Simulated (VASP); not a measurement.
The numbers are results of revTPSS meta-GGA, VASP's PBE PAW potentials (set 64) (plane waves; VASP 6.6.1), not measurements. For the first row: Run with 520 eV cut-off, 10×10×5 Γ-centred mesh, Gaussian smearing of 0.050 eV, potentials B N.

| system | energy (eV/atom) |
|---|---|
| BN (wurtzite) | -9.9529 |
| B atom | -1.9328 |
| N atom | -4.8119 |

Atoms are spin-polarised in a large box without symmetry, with the spin fixed by Hund's rule, and may not be in the lowest state of each functional; no zero-point energy is added.

Problem. What is the cohesive energy per atom of BN?

Solution. The references average (2×(-1.9328) + 2×(-4.8119))/4 = -3.3723 eV, so the cohesive energy is -3.3723 − (-9.9529) = 6.581 eV/atom.
